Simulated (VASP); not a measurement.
# A VASP study of EuAl2Ga2 (AM05 + U): structure first, properties next

Wanted: the relaxed cell of EuAl2Ga2 and its properties. The steps: magnetic order: ferromagnetic, magnetic order: antiferromagnetic, q = (0, 0, 1/2), magnetic order: antiferromagnetic, q = (1/2, 1/2, 1/2), magnetic order: antiferromagnetic, q = (1/2, 0, 0), the orders side by side, relaxing cell and atoms (AM05 + U), single point with fields (AM05 + U), bands along the symmetry lines (AM05 + U), density of states (AM05 + U), zone-centre phonons (AM05 + U) and electric field gradients (AM05 + U). The start is a computed cell from the Materials Project.

Program: VASP 6.6.1. Level of theory: AM05, DFT+U (Eu f 5 eV), spin-polarised from a ferromagnetic start (one magnetic atom a cell); plane waves and PAW (Eu, Al, Ga_d), in the first sound run; inputs show where later runs differ. Results are calculated unless marked as measured.

## 1. The starting structure

Symmetry: I4/mmm, No. 139, tetragonal system. The conventional cell has a = 4.272 Å, b = 4.272 Å, c = 10.961 Å, α = 90.00°, β = 90.00°, γ = 90.00°. Nearest to Eu lie 8 Ga at 3.27 Å and 8 Al at 3.47 Å. Al has 4 Ga at 2.60 Å and 4 Al at 3.02 Å and 4 Eu at 3.47 Å nearest. Nearest to Ga lie 1 Ga at 2.50 Å and 4 Al at 2.60 Å and 4 Eu at 3.27 Å. Farther neighbours are not listed.

Coordinates:

```xyz
5
Lattice="0.0000 -4.2723 0.0000 -4.2723 0.0000 0.0000 2.1362 -2.1362 -5.4806" Properties=species:S:1:pos:R:3 pbc="T T T"
Eu    0.0000    0.0000    0.0000
Al   -2.1362   -4.2723   -2.7403
Al    0.0000   -2.1362   -2.7403
Ga    0.0000   -4.2723   -4.2297
Ga   -2.1362   -2.1362   -1.2509
```

## 2. Magnetic order: ferromagnetic

The properties of a magnet depend on its order, so a few collinear patterns are compared first on the cell as listed, beginning with all moments parallel. AM05 is built from the electron gas and the surface model, and does well on lattice constants. A Hubbard U penalises fractional filling of the localised shell, which semilocal functionals favour.

File INCAR:

```
SYSTEM = EuAl2Ga2
PREC = Accurate
ENCUT = 450
EDIFF = 1E-06
NELM = 150
ISMEAR = 1
SIGMA = 0.2
LREAL = .FALSE.
ALGO = Normal
GGA = AM
NBANDS = 38
ISPIN = 2
MAGMOM = 7 0 0 0 0
LDAU = .TRUE.
LDAUTYPE = 2
LDAUL = 3 -1 -1
LDAUU = 5 0 0
LDAUJ = 0 0 0
LDAUPRINT = 1
LASPH = .TRUE.
LMAXMIX = 6
AMIX = 0.2
BMIX = 1E-04
AMIX_MAG = 0.8
BMIX_MAG = 1E-04
LORBIT = 11
LWAVE = .FALSE.
LCHARG = .FALSE.
KPAR = 8
ISIF = 2
```

File POSCAR:

```
EuAl2Ga2
1.0
    0.0000000000     -4.2723041484      0.0000000000
   -4.2723041484      0.0000000000      0.0000000000
    2.1361520742     -2.1361520742     -5.4806055178
Eu Al Ga
1 2 2
Direct
    0.0000000000      0.0000000000      0.0000000000
    0.7500000000      0.7500000000      0.5000000000
    0.2500000000      0.2500000000      0.5000000000
    0.6141216800      0.3858783200      0.7717566400
    0.3858783200      0.6141216800      0.2282433600
```

File KPOINTS:

```
Automatic mesh
0
Gamma
6 6 6
0 0 0
```

The projector-augmented-wave data sets are Eu, Al and Ga_d (PBE family, release 64).

Launch:

```bash
mpirun -np 8 vasp_std
```

Log:

```text
[banner, memory and clock lines left out]
running    8 mpi-ranks, on    1 nodes
 distrk:  each k-point on    1 cores,    8 groups
 distr:  one band on    1 cores,    1 groups

 POSCAR found type information on POSCAR EuAlGa
 POSCAR found :  3 types and       5 ions
|                                                                             |
|           W    W    AA    RRRRR   N    N  II  N    N   GGGG   !!!           |
|           W    W   A  A   R    R  NN   N  II  NN   N  G    G  !!!           |
|           W    W  A    A  R    R  N N  N  II  N N  N  G       !!!           |
|           W WW W  AAAAAA  RRRRR   N  N N  II  N  N N  G  GGG   !            |
|           WW  WW  A    A  R   R   N   NN  II  N   NN  G    G                |
|           W    W  A    A  R    R  N    N  II  N    N   GGGG   !!!           |
|                                                                             |
|     For optimal performance we recommend to set                             |
|       NCORE = 2 up to number-of-cores-per-socket                            |
|     NCORE specifies how many cores store one orbital (NPAR=cpu/NCORE).      |
|     This setting can greatly improve the performance of VASP for DFT.       |
|     The default, NCORE=1 might be grossly inefficient on modern             |
|     multi-core architectures or massively parallel machines. Do your        |
|     Unfortunately you need to use the default for GW and RPA                |
|     calculations (for HF NCORE is supported but not extensively tested      |
|     yet).                                                                   |
|                                                                             |

|                                                                             |
|               ----> ADVICE to this user running VASP <----                  |
|                                                                             |
|     You enforced a specific xc type in the INCAR file but a different       |
|     [... a line on the potential file left out ...]
|     I HOPE YOU KNOW WHAT YOU ARE DOING!                                     |
|                                                                             |

 LDA part: xc-table for (Slater+PW92), standard interpolation
 POSCAR, INCAR and KPOINTS ok, starting setup
 FFT: planning ... GRIDC
 FFT: planning ... GRID_SOFT
 FFT: planning ... GRID
 WAVECAR not read
 entering main loop
       N       E                     dE             d eps       ncg     rms          rms(c)
DAV:   1     0.327912387494E+03    0.32791E+03   -0.18604E+04  6310   0.397E+03
DAV:   2     0.425947128685E+02   -0.28532E+03   -0.24957E+03  6112   0.542E+02
DAV:   3    -0.156376887903E+02   -0.58232E+02   -0.56918E+02  5688   0.157E+02
DAV:   4    -0.213657383286E+02   -0.57280E+01   -0.56748E+01  7818   0.458E+01
DAV:   5    -0.219719265276E+02   -0.60619E+00   -0.60506E+00  8582   0.136E+01    0.324E+01
DAV:   6    -0.271616644716E+02   -0.51897E+01   -0.10845E+00  7472   0.155E+01    0.169E+01
DAV:   7    -0.271741301740E+02   -0.12466E-01   -0.81129E-01  8098   0.155E+01    0.114E+01
DAV:   8    -0.271568316780E+02    0.17298E-01   -0.16354E-01  7856   0.577E+00    0.816E+00
DAV:   9    -0.271374570604E+02    0.19375E-01   -0.43739E-02  8244   0.317E+00    0.427E+00
DAV:  10    -0.271380556770E+02   -0.59862E-03   -0.42312E-02  7362   0.378E+00    0.272E+00
DAV:  11    -0.271360849478E+02    0.19707E-02   -0.93368E-03  7700   0.155E+00    0.123E+00
DAV:  12    -0.271347612520E+02    0.13237E-02   -0.38001E-03  8096   0.984E-01    0.428E-01
DAV:  13    -0.271344781972E+02    0.28305E-03   -0.12629E-03  7382   0.280E-01    0.179E-01
DAV:  14    -0.271344904904E+02   -0.12293E-04   -0.16101E-04  7728   0.831E-02    0.711E-02
DAV:  15    -0.271344860692E+02    0.44213E-05   -0.41460E-05  8216   0.725E-02    0.359E-02
DAV:  16    -0.271344856352E+02    0.43393E-06   -0.74113E-06  6464   0.134E-02
   1 F= -.27134486E+02 E0= -.27133569E+02  d E =-.274944E-02  mag=     7.0320
```

Wall time 30 s (8 MPI ranks of AMD EPYC 9R45, shared host); peak memory 2.8 GiB.

Lines that name or quote the potential files are left out of all logs, and their timing lines are given in words.

From OUTCAR (step 2):

```text
ion  position               nearest neighbor table
   1  0.000  0.000  0.000-
   2  0.750  0.750  0.500-   4 2.60   5 2.60   5 2.60   4 2.60   3 3.02   3 3.02   3 3.02   3 3.02

  LATTYP: Found a body centered tetragonal cell.
 ALAT       =     4.2723041484
 C/A-ratio  =     2.5656438902

 Subroutine GETGRP returns: Found 16 space group operations
 (whereof 16 operations were pure point group operations)

The static configuration has the point symmetry D_4h.

 Found     30 irreducible k-points:

   k-points           NKPTS =     30   k-points in BZ     NKDIM =     30   number of bands    NBANDS=     38

   dimension x,y,z NGX =    30 NGY =   30 NGZ =   48
   dimension x,y,z NGXF=    60 NGYF=   60 NGZF=   96

   ENCUT  =  450.0 eV  33.07 Ry    5.75 a.u.   7.39  7.39 10.82*2*pi/ulx,y,z

   NELECT =      49.0000    total number of electrons

 k-points in reciprocal lattice and weights: Automatic mesh
   0.00000000  0.00000000  0.00000000       0.005
   0.16666667  0.00000000  0.00000000       0.037
   0.33333333  0.00000000 -0.00000000       0.037
   0.50000000  0.00000000  0.00000000       0.019
   0.16666667  0.16666667  0.00000000       0.019
   0.33333333  0.16666667 -0.00000000       0.074
   0.50000000  0.16666667 -0.00000000       0.074
  -0.33333333  0.16666667  0.00000000       0.074
  -0.16666667  0.16666667  0.00000000       0.037
[...]
-0.16666667  0.16666667  0.33333333       0.019
   0.00000000  0.00000000  0.50000000       0.005

atom =   1  type =  1  l = 3

 onsite density matrix

spin component  1

  0.9662 -0.0000  0.0000 -0.0000 -0.0000  0.0000 -0.0000
 -0.0000  0.9553 -0.0000  0.0000  0.0000  0.0000 -0.0000
  0.0000 -0.0000  0.9676 -0.0000  0.0000  0.0000 -0.0000
 -0.0000  0.0000 -0.0000  0.9688 -0.0000 -0.0000  0.0000
 -0.0000  0.0000  0.0000 -0.0000  0.9676 -0.0000 -0.0000
  0.0000  0.0000  0.0000 -0.0000 -0.0000  0.9695  0.0000
 -0.0000 -0.0000 -0.0000  0.0000 -0.0000  0.0000  0.9662

spin component  2

  0.0009  0.0000 -0.0003  0.0000 -0.0000 -0.0000 -0.0000
  0.0000  0.0018  0.0000  0.0000 -0.0000 -0.0000 -0.0000
 -0.0003  0.0000  0.0008  0.0000  0.0000  0.0000 -0.0000
  0.0000  0.0000  0.0000  0.0009  0.0000 -0.0000 -0.0000
 -0.0000 -0.0000  0.0000  0.0000  0.0008 -0.0000  0.0003
 -0.0000 -0.0000  0.0000 -0.0000 -0.0000  0.0013 -0.0000
 -0.0000 -0.0000 -0.0000 -0.0000  0.0003 -0.0000  0.0009

 occupancies and eigenvectors

  o =  0.0006  v =  0.0000  0.0000  0.0000  0.0000  0.0000  0.0000  0.0000 -0.0015 -0.0000 -0.0016  0.0000 -0.7389 -0.0000  0.6738      0.0000  0.0000  0.0000  0.0000  0.0000  0.0000  0.0000  0.0000  0.0000  0.0000  0.0000  0.0000  0.0000  0.0000
  o =  0.0006  v =  0.0000  0.0000  0.0000  0.0000  0.0000  0.0000  0.0000  0.6738 -0.0000  0.7389 -0.0000 -0.0016  0.0000  0.0015      0.0000  0.0000  0.0000  0.0000  0.0000  0.0000  0.0000  0.0000  0.0000  0.0000  0.0000  0.0000  0.0000  0.0000
  o =  0.0009  v =  0.0000  0.0000  0.0000  0.0000  0.0000  0.0000  0.0000  0.0000  0.0000  0.0000  1.0000  0.0000  0.0000 -0.0000      0.0000  0.0000  0.0000  0.0000  0.0000  0.0000  0.0000  0.0000  0.0000  0.0000  0.0000  0.0000  0.0000  0.0000
  o =  0.0011  v =  0.0000  0.0000  0.0000  0.0000  0.0000  0.0000  0.0000 -0.0011 -0.0000  0.0010  0.0000 -0.6738 -0.0000 -0.7389      0.0000  0.0000  0.0000  0.0000  0.0000  0.0000  0.0000  0.0000  0.0000  0.0000  0.0000  0.0000  0.0000  0.0000
  o =  0.0011  v =  0.0000  0.0000  0.0000  0.0000  0.0000  0.0000  0.0000  0.7389 -0.0000 -0.6738 -0.0000 -0.0010  0.0000 -0.0011      0.0000  0.0000  0.0000  0.0000  0.0000  0.0000  0.0000  0.0000  0.0000  0.0000  0.0000  0.0000  0.0000  0.0000
  o =  0.0013  v =  0.0000  0.0000  0.0000  0.0000  0.0000  0.0000  0.0000  0.0000 -0.0000 -0.0000  0.0000  0.0000 -1.0000 -0.0000      0.0000  0.0000  0.0000  0.0000  0.0000  0.0000  0.0000  0.0000  0.0000  0.0000  0.0000  0.0000  0.0000  0.0000
  o =  0.0018  v =  0.0000  0.0000  0.0000  0.0000  0.0000  0.0000  0.0000 -0.0000 -1.0000  0.0000  0.0000  0.0000  0.0000  0.0000      0.0000  0.0000  0.0000  0.0000  0.0000  0.0000  0.0000  0.0000  0.0000  0.0000  0.0000  0.0000  0.0000  0.0000
  o =  0.9553  v =  0.0000  1.0000 -0.0000  0.0000  0.0000  0.0000  0.0000  0.0000  0.0000  0.0000  0.0000  0.0000  0.0000  0.0000      0.0000  0.0000  0.0000  0.0000  0.0000  0.0000  0.0000  0.0000  0.0000  0.0000  0.0000  0.0000  0.0000  0.0000
  o =  0.9662  v =  1.0000 -0.0000 -0.0050  0.0000  0.0000 -0.0000  0.0001  0.0000  0.0000  0.0000  0.0000  0.0000  0.0000  0.0000      0.0000  0.0000  0.0000  0.0000  0.0000  0.0000  0.0000  0.0000  0.0000  0.0000  0.0000  0.0000  0.0000  0.0000
  o =  0.9662  v = -0.0001 -0.0000  0.0000 -0.0000  0.0050  0.0000  1.0000  0.0000  0.0000  0.0000  0.0000  0.0000  0.0000  0.0000      0.0000  0.0000  0.0000  0.0000  0.0000  0.0000  0.0000  0.0000  0.0000  0.0000  0.0000  0.0000  0.0000  0.0000
  o =  0.9676  v =  0.0050  0.0000  1.0000  0.0000 -0.0003 -0.0000  0.0000  0.0000  0.0000  0.0000  0.0000  0.0000  0.0000  0.0000      0.0000  0.0000  0.0000  0.0000  0.0000  0.0000  0.0000  0.0000  0.0000  0.0000  0.0000  0.0000  0.0000  0.0000
  o =  0.9676  v =  0.0000 -0.0000  0.0003 -0.0000  1.0000  0.0000 -0.0050  0.0000  0.0000  0.0000  0.0000  0.0000  0.0000  0.0000      0.0000  0.0000  0.0000  0.0000  0.0000  0.0000  0.0000  0.0000  0.0000  0.0000  0.0000  0.0000  0.0000  0.0000
  o =  0.9688  v = -0.0000 -0.0000 -0.0000  1.0000  0.0000 -0.0000  0.0000  0.0000  0.0000  0.0000  0.0000  0.0000  0.0000  0.0000      0.0000  0.0000  0.0000  0.0000  0.0000  0.0000  0.0000  0.0000  0.0000  0.0000  0.0000  0.0000  0.0000  0.0000
  o =  0.9695  v =  0.0000 -0.0000  0.0000  0.0000 -0.0000  1.0000 -0.0000  0.0000  0.0000  0.0000  0.0000  0.0000  0.0000  0.0000      0.0000  0.0000  0.0000  0.0000  0.0000  0.0000  0.0000  0.0000  0.0000  0.0000  0.0000  0.0000  0.0000  0.0000

 average (electrostatic) potential at core
       1 -35.3717       2 -74.6690       3 -74.6690       4 -64.3676       5 -64.3676

 E-fermi :   5.6947

 spin component 1
 k-point     1 :       0.0000    0.0000    0.0000
  band No.  band energies     occupation
    ...
     24       4.5077      1.00000
     25       4.5205      1.00000
     26       4.5785      1.00000
     27       5.2730      1.00554
     28       5.4112      1.03111
     29       6.2052     -0.00091
     30       6.2346     -0.00045
     31       6.2346     -0.00045
     32       8.7875     -0.00000
     33       8.9244     -0.00000
    ...

 k-point     2 :       0.1667    0.0000    0.0000
  band No.  band energies     occupation
    ...
     23       4.4999      1.00000
     24       4.5125      1.00000
     25       4.5226      1.00000
     26       4.5955      1.00000
     27       4.6087      1.00000
     28       5.7248      0.37448
     29       5.7602      0.23864
     30       6.7653     -0.00000
     31       7.2253     -0.00000
     32       9.3023     -0.00000
    ...

 k-point     3 :       0.3333    0.0000   -0.0000
  band No.  band energies     occupation
    ...
     24       4.5146      1.00000
     25       4.5167      1.00000
     26       4.5863      1.00000
     27       4.6369      1.00000
     28       5.3258      1.01278
     29       5.7966      0.12473
     30       7.4796     -0.00000
     31       7.7996     -0.00000
     32       8.0394     -0.00000
     33       9.3343     -0.00000
    ...

 k-point     4 :       0.5000    0.0000    0.0000
  band No.  band energies     occupation
    ...
     25       4.5337      1.00000
     26       4.5645      1.00000
     27       5.2339      1.00265
     28       5.3264      1.01289
     29       5.6491      0.68765
     30       6.9164     -0.00000
     31       7.0162     -0.00000
     32       7.2198     -0.00000
     33       9.1954     -0.00000
     34       9.9387      0.00000
    ...

 k-point     5 :       0.1667    0.1667    0.0000
  band No.  band energies     occupation
    ...
     24       4.5078      1.00000
     25       4.5173      1.00000
     26       4.5512      1.00000
     27       4.5827      1.00000
     28       4.7702      1.00000
     29       7.2786     -0.00000
     30       7.4152     -0.00000
     31       7.9114     -0.00000
     32       8.1807     -0.00000
     33       9.1703     -0.00000
    ...

 k-point     6 :       0.3333    0.1667   -0.0000
  band No.  band energies     occupation
    ...
     24       4.5089      1.00000
     25       4.5170      1.00000
     26       4.5269      1.00000
     27       4.5761      1.00000
     28       4.6291      1.00000
     29       7.1846     -0.00000
     30       7.5480     -0.00000
     31       7.8947     -0.00000
     32       8.7907     -0.00000
     33       9.2515     -0.00000
    ...

  Total       -0.4368870     -0.4368870     -0.3782394      0.0000000      0.0000000      0.0000000
  in kB       -6.9972414     -6.9972414     -6.0579331      0.0000000      0.0000000      0.0000000
  external PRESSURE =      -6.6841386 kB  Pullay stress =       0.0000000 kB

  energy-cutoff  :      450.00
  volume of cell :      100.04
      direct lattice vectors                 reciprocal lattice vectors
     0.000000000 -4.272304148  0.000000000     0.000000000 -0.234065733  0.091230795
    -4.272304148  0.000000000  0.000000000    -0.234065733  0.000000000 -0.091230795
     2.136152074 -2.136152074 -5.480605518     0.000000000  0.000000000 -0.182461591

 POSITION                                       TOTAL-FORCE (eV/Angst)
 -----------------------------------------------------------------------------------
      0.00000      0.00000      0.00000        -0.000000     -0.000000      0.000000
     -2.13615     -4.27230     -2.74030         0.000000     -0.000000      0.000000
      0.00000     -2.13615     -2.74030        -0.000000      0.000000     -0.000000
     -0.00000     -4.27230     -4.22969        -0.000000     -0.000000     -0.054873
     -2.13615     -2.13615     -1.25091        -0.000000     -0.000000      0.054873
 -----------------------------------------------------------------------------------
    total drift:                               -0.000000     -0.000000     -0.000000

  FREE ENERGIE OF THE ION-ELECTRON SYSTEM (eV)
  ---------------------------------------------------
  free  energy   TOTEN  =       -27.1344856352 eV

  energy  without entropy=      -27.1317361958  energy(sigma->0) =      -27.13356916

 total charge
# of ion       s       p       d       f       tot
--------------------------------------------------
    1        2.026   5.710   0.336   6.761  14.833
    2        0.410   0.361   0.000   0.000   0.771
    3        0.410   0.361   0.000   0.000   0.771
    4        0.918   0.902   9.947   0.000  11.767
    5        0.918   0.902   9.947   0.000  11.767
--------------------------------------------------
tot          4.682   8.236  20.229   6.761  39.908

 magnetization (x)
# of ion       s       p       d       f       tot
--------------------------------------------------
    1       -0.008  -0.083   0.068   6.747   6.725
    2       -0.006  -0.004   0.000   0.000  -0.009
    3       -0.006  -0.004   0.000   0.000  -0.009
    4       -0.004  -0.009   0.002   0.000  -0.011
    5       -0.004  -0.009   0.002   0.000  -0.011
--------------------------------------------------
tot         -0.027  -0.107   0.072   6.747   6.684

[... 6 further parts left out ...]
```

The k-mesh is coarse for a metal. The PAW data sets were made with PBE, which is usual practice but a small mismatch for other functionals.

This step gave:

* electronic steps: 16
* electrons: 49
* bands: 38
* irreducible k points: 30
* symmetry operations: 16
* free energy (TOTEN): -27.13 eV
* energy at zero smearing: -27.13 eV
* Fermi energy: 5.695 eV
* pressure: -0.6684 GPa
* moment of the cell, from the last line of the log: 7.032 μB
* metallic: yes

Spin moment in the PAW sphere by atom:

```
atom  spin moment in the PAW sphere (μB)
 Eu1                                6.72
 Al2                               -0.01
 Al3                               -0.01
 Ga4                               -0.01
 Ga5                               -0.01
```

Force by atom:

```
atom  x (eV/Å)  y (eV/Å)  z (eV/Å)    size
 Eu1    0.0000    0.0000    0.0000  0.0000
 Al2    0.0000    0.0000    0.0000  0.0000
 Al3    0.0000    0.0000    0.0000  0.0000
 Ga4    0.0000    0.0000   -0.0549  0.0549
 Ga5    0.0000    0.0000    0.0549  0.0549
```

The run ends ferromagnetic with a largest moment of 6.72 μB, and the mesh shows no gap.

(Part 1 of 10 ends here.)

[Lines on the potential files, build, host, timing and source positions are cut from VASP's logs without a mark.]

[Logs are printed without paths, hosts, clocks, repeated set-up lines and the standing remarks that a program may print on its own settings, such as how far it seeks lower states.]

[Hosts, paths, dates, database ids (printed as entryN), source tags and the programs' standing remarks are cut or masked in the printed files.]

[A measured line is paired with the nearest computed mode of its activity, which favours agreement.]

[In band tables of VASP the shares of atoms and orbitals are scaled to a sum of 1 inside the atoms' spheres.]
